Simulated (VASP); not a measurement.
A run of VASP 6.6.1 is set up as follows.

Contents of INCAR:

```
PREC = Accurate
ENCUT = 600
EDIFF = 1E-7
ISMEAR = 0
SIGMA = 0.05
LREAL = False
LASPH = True
NELM = 60
ALGO = Normal
ISIF = 4
LWAVE = False
LCHARG = False
GGA = PE
IBRION = 2
NSW = 60
EDIFFG = -0.01
```

Contents of KPOINTS:

```
Automatic mesh
0
Gamma
  6 6 4
```

The input POSCAR:

```
RaS
1.0
    4.5708944972      0.0000000001      0.0000000000
   -2.2854472486      3.9585107525      0.0000000000
    0.0000000000      0.0000000000      8.0470588339
Ra S
2 2
Direct
    0.0000000000      0.0000000000      0.0000000000
    0.0000000000      0.0000000000      0.5000000000
    0.3333333333      0.6666666667      0.2500000000
    0.6666666667      0.3333333333      0.7500000000
```

Potentials or basis: VASP PAW PBE potentials, release 64 (Ra_sv, S).

Run with:

```console
$ cat potpaw_PBE.64/Ra_sv/POTCAR potpaw_PBE.64/S/POTCAR > POTCAR
$ mpirun -np 1 vasp_std > vasp.out
```

Problem. Predict the band gap on the k mesh.

Solution. 2.45 eV, indirect (least direct gap 2.58 eV).

Final structure:
```
Ra S
1.0
     4.57089    0.00000    0.00000
    -2.28545    3.95851    0.00000
     0.00000    0.00000    8.04706
Ra S
2 2
Cartesian
  0.0000 0.0000 0.0000
  0.0000 0.0000 4.0235
  0.0000 2.6390 2.0118
  2.2854 1.3195 6.0353
```

Caveat: the relaxation stopped at its first step, so nothing moved; spin-orbit coupling is left out, which moves the levels of the heavy elements. A k mesh can miss the band edges.

Cost: the PBE cell relaxation behind this (4 atoms in its input) needed 93 s of wall time on one MPI rank of AMD EPYC 9R14 (Zen 4). The host was shared with other jobs.
